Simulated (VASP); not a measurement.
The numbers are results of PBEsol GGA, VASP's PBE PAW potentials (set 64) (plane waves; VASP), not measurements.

VASP input:

### POSCAR
```
Y(NiP)2
9.145360
 -0.2067616802   0.2067616802   0.5000000000
  0.2067616802  -0.2067616802   0.5000000000
  0.2067616802   0.2067616802  -0.5000000000
P Ni Y
2 2 1
Cart
 -0.0000000000   0.0000000000   0.3750000000
 -0.0000000000   0.0000000000   0.6250000000
 -0.0000000000   0.2067616802   0.2500000000
  0.2067616802   0.0000000000   0.2500000000
  0.0000000000   0.0000000000   0.0000000000
```

### INCAR
```
ISIF = 2   # forces and stress, cell fixed
ENCUT = 300
EDIFF = 1E-6   # SCF stop (eV)
NELM = 100   # most electronic steps
ALGO = Normal   # blocked Davidson
MAGMOM = 2*0.0 2*2.0 0.0
LCHARG = .FALSE.
LREAL = .FALSE.
ISPIN = 2   # spin-polarised
ISMEAR = 0   # Gaussian
PREC = Accurate
LWAVE = .FALSE.
LASPH = .TRUE.
SYSTEM = Y(NiP)2
GGA = PS   # PBEsol
SIGMA = 0.2
LORBIT = 11   # lm-projected
LMAXMIX = 4
```

File KPOINTS:
```
Automatic mesh
0
Gamma
6 6 6
0 0 0
```

POTCAR, in this order: P Ni Y_sv (PBE.64 set). Program: vasp_std.

What VASP printed:

**OUTCAR**
```
 ion  position               nearest neighbor table
   1  0.375  0.375  0.000-   3 2.21   4 2.21   4 2.21   3 2.21   2 2.29   5 2.91   5 2.91   5 2.91
                             5 2.91   5 3.43
   2  0.625  0.625  0.000-   4 2.21   3 2.21   3 2.21   4 2.21   1 2.29   5 2.91   5 2.91   5 2.91
                             5 2.91   5 3.43
   3  0.750  0.250  0.500-   1 2.21   2 2.21   1 2.21   2 2.21   4 2.67   4 2.67   4 2.67   4 2.67
                             5 2.97   5 2.97   5 2.97   5 2.97
   4  0.250  0.750  0.500-   1 2.21   2 2.21   1 2.21   2 2.21   3 2.67   3 2.67   3 2.67   3 2.67
                             5 2.97   5 2.97   5 2.97   5 2.97
   5  0.000  0.000  0.000-   2 2.91   2 2.91   2 2.91   1 2.91   2 2.91   1 2.91   1 2.91   1 2.91
                             4 2.97   3 2.97   4 2.97   3 2.97   3 2.97   3 2.97   4 2.97   4 2.97
  LATTYP: Found a body centered tetragonal cell.
 ALAT       =     3.7818200000
 C/A-ratio  =     2.4182430682
 Subroutine PRICEL returns:
 Original cell was already a primitive cell.
 Subroutine GETGRP returns: Found 16 space group operations
The static configuration has the point symmetry D_4h.
The dynamic configuration has the point symmetry D_4h.
The overall configuration has the point symmetry D_4h.
 Subroutine INISYM returns: Found 16 space group operations
 Subroutine IBZKPT returns following result:
 Found     30 irreducible k-points:

 Following reciprocal coordinates:
            Coordinates               Weight
  0.000000  0.000000  0.000000      1.000000
  0.166667  0.000000 -0.000000      8.000000
  0.333333  0.000000 -0.000000      8.000000
  0.500000  0.000000 -0.000000      4.000000
  0.166667  0.166667 -0.000000      8.000000
  0.333333  0.166667 -0.000000     16.000000
  0.500000  0.166667 -0.000000     16.000000
 -0.333333  0.166667  0.000000     16.000000
 -0.166667  0.166667  0.000000      4.000000
  0.333333  0.333333 -0.000000      8.000000
  0.500000  0.333333 -0.000000     16.000000
 -0.333333  0.333333  0.000000      4.000000
  0.500000  0.500000 -0.000000      2.000000
  0.166667  0.166667  0.166667      8.000000
  0.333333  0.166667  0.166667      8.000000
 -0.166667  0.166667  0.166667      4.000000
  0.333333  0.333333  0.166667      4.000000
 -0.333333  0.333333  0.166667      8.000000
 -0.166667  0.333333  0.166667      8.000000
  0.500000  0.500000  0.166667      4.000000
 -0.333333  0.500000  0.166667     16.000000
 -0.166667  0.500000  0.166667      8.000000
 -0.333333 -0.333333  0.166667      8.000000
 -0.166667 -0.333333  0.166667      8.000000
 -0.166667 -0.166667  0.166667      2.000000
 -0.333333  0.333333  0.333333      4.000000
  0.500000  0.500000  0.333333      4.000000
 -0.333333  0.500000  0.333333      8.000000
 -0.333333 -0.333333  0.333333      2.000000
  0.500000  0.500000  0.500000      1.000000
   k-points           NKPTS =     30   k-points in BZ     NKDIM =     30   number of bands    NBANDS=     26
   number of dos      NEDOS =    301   number of ions     NIONS =      5
   total plane-waves  NPLWV =  27000
   dimension x,y,z NGX =    30 NGY =   30 NGZ =   30
   dimension x,y,z NGXF=    60 NGYF=   60 NGZF=   60
   ions per type =               2   2   1
   PREC   = accura    normal or accurate (medium, high low for compatibility)
   ISTART =      0    job   : 0-new  1-cont  2-samecut
   ICHARG =      2    charge: 1-file 2-atom 10-const
   ISPIN  =      2    spin polarized calculation?
   LNONCOLLINEAR =      F non collinear calculations
   LSORBIT =      F    spin-orbit coupling
   INIWAV =      1    electr: 0-lowe 1-rand  2-diag
   ENCUT  =  300.0 eV  22.05 Ry    4.70 a.u.   7.48  7.48  7.48*2*pi/ulx,y,z
   NELM   =    100;   NELMIN=  2; NELMDL= -5     # of ELM steps
   EDIFF  = 0.1E-05   stopping-criterion for ELM
   LREAL  =      F    real-space projection
   NLSPLINE    = F    spline interpolate recip. space projectors
   LMAXMIX     =    4 max onsite mixed and CHGCAR
...
```

File OSZICAR:
```
       N       E                     dE             d eps       ncg     rms          rms(c)
DAV:   1     0.208144015016E+03    0.20814E+03   -0.13476E+04  3128   0.117E+03
DAV:   2    -0.222843983442E+02   -0.23043E+03   -0.22471E+03  3126   0.314E+02
DAV:   3    -0.382239596644E+02   -0.15940E+02   -0.15526E+02  3934   0.858E+01
DAV:   4    -0.389661036420E+02   -0.74214E+00   -0.73811E+00  5158   0.172E+01
DAV:   5    -0.389790686830E+02   -0.12965E-01   -0.12953E-01  4192   0.186E+00    0.455E+01
DAV:   6    -0.465118407512E+02   -0.75328E+01   -0.11233E+02  4158   0.143E+02    0.335E+01
DAV:   7    -0.357298975296E+02    0.10782E+02   -0.42399E+01  3932   0.113E+02    0.173E+01
DAV:   8    -0.369580946751E+02   -0.12282E+01   -0.11745E+01  4912   0.250E+01    0.153E+01
DAV:   9    -0.361327057620E+02    0.82539E+00   -0.32785E+00  4480   0.229E+01    0.567E+00
DAV:  10    -0.361904644264E+02   -0.57759E-01   -0.23996E-01  4494   0.476E+00    0.282E+00
DAV:  11    -0.361925247839E+02   -0.20604E-02   -0.23811E-02  4704   0.161E+00    0.985E-01
DAV:  12    -0.361953622593E+02   -0.28375E-02   -0.13268E-02  4418   0.125E+00    0.457E-01
DAV:  13    -0.361953362835E+02    0.25976E-04   -0.93698E-04  4220   0.195E-01    0.256E-01
DAV:  14    -0.361951455471E+02    0.19074E-03   -0.35175E-04  4838   0.248E-01    0.129E-01
DAV:  15    -0.361950744601E+02    0.71087E-04   -0.28014E-04  4878   0.201E-01    0.379E-02
DAV:  16    -0.361950756008E+02   -0.11407E-05   -0.36165E-05  4574   0.471E-02    0.120E-02
DAV:  17    -0.361950759975E+02   -0.39662E-06   -0.16061E-06  2804   0.134E-02
   1 F= -.36195076E+02 E0= -.36181710E+02  d E =-.267315E-01  mag=    -0.0002
```

**OUTCAR**
```
------------------------ aborting loop because EDIFF is reached ----------------------------------------
  FORCE on cell =-STRESS in cart. coord.  units (eV):
  Direction    XX          YY          ZZ          XY          YZ          ZX
  --------------------------------------------------------------------------------------
  Total        3.3323562      3.3323562      3.1697304      0.0000000     -0.0000000     -0.0000000
  in kB       81.6374594     81.6374594     77.6533846      0.0000000     -0.0000000     -0.0000000
  external PRESSURE =      80.3094345 kB  Pullay stress =       0.0000000 kB
  volume of cell :       65.40
      direct lattice vectors                 reciprocal lattice vectors
    -1.890910000  1.890910000  4.572680000     0.000000000  0.264422950  0.109345067
     1.890910000 -1.890910000  4.572680000     0.264422950  0.000000000  0.109345067
     1.890910000  1.890910000 -4.572680000     0.264422950  0.264422950  0.000000000
  FREE ENERGIE OF THE ION-ELECTRON SYSTEM (eV)
  ---------------------------------------------------
  free  energy   TOTEN  =       -36.1950759975 eV

  energy  without entropy=      -36.1683445236  energy(sigma->0) =      -36.18171026

 total charge

# of ion       s       p       d       f       tot
--------------------------------------------------
    1        0.992   1.502   0.000   0.000   2.494
    2        0.992   1.502   0.000   0.000   2.494
    3        0.497   0.685   8.541   0.000   9.722
    4        0.497   0.685   8.541   0.000   9.722
    5        2.170   6.427   1.235   0.072   9.904
--------------------------------------------------
tot          5.148  10.801  18.316   0.072  34.337

 magnetization (x)

# of ion       s       p       d       f       tot
--------------------------------------------------
    1        0.000   0.000   0.000   0.000   0.000
    2        0.000   0.000   0.000   0.000   0.000
    3        0.000   0.000  -0.000   0.000  -0.000
    4        0.000   0.000  -0.000   0.000  -0.000
    5       -0.000   0.000  -0.000  -0.000  -0.000
--------------------------------------------------
tot          0.000   0.000  -0.000  -0.000  -0.000
```
(Selected blocks of OUTCAR.)

At this cut-off the stress carries a Pulay error, which pulls relaxed volumes low.

The structure comes from a measured Ni2YP2 entry of the Crystallography Open Database, whose conditions weren't checked. The cell was not relaxed at this level, and its volume differs by -5.9 % from the start's. The k-mesh is coarse (spacing up to 0.39 per Å, 2π included), so the numbers may not be converged in it.
